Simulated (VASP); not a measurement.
A convergence study with VASP on MgSe (rock salt): a few settings are varied, all else stays as given below, so the limit is that of these other settings.

```xyz
2
Lattice="0.0000 2.7300 2.7300 2.7300 0.0000 2.7300 2.7300 2.7300 0.0000" Properties=species:S:1:pos:R:3 pbc="T T T"
Mg     0.0000     0.0000     0.0000
Se     2.7300     2.7300     2.7300
```

Calculation: HSE06 screened hybrid, VASP's PBE PAW potentials (set 64) (plane waves; VASP). The last row used: 520 eV cut-off, 4×4×4 Γ-centred mesh, Gaussian smearing of 0.050 eV, potentials Mg Se.

```
setting                           E (eV/atom)  pressure (GPa)  electronic steps
--------------------------------  -----------  --------------  ----------------
ENCUT = 300, PRECFOCK = Fast          -4.3636            0.25                18
ENCUT = 400, PRECFOCK = Fast          -4.3644            0.23                18
ENCUT = 520, PRECFOCK = Fast          -4.3644      (withheld)                18
ENCUT = 300, PRECFOCK = Normal        -4.3635            0.24                18
ENCUT = 400, PRECFOCK = Normal        -4.3643            0.23                18
ENCUT = 520, PRECFOCK = Normal        -4.3644            0.25                18
ENCUT = 300, PRECFOCK = Accurate      -4.3635            0.24                18
ENCUT = 400, PRECFOCK = Accurate      -4.3643            0.23                18
ENCUT = 520, PRECFOCK = Accurate      -4.3644            0.25                18
```

Task: Some entries are withheld; supply them.

Result: 
- ENCUT = 520, PRECFOCK = Fast, pressure (GPa): 0.26

Left out are rungs that failed or repeat a setting and relaxations that didn't move; long series are thinned to 24 rows.

The compound is MgSe in the rock salt structure. The cell was not relaxed at this level.
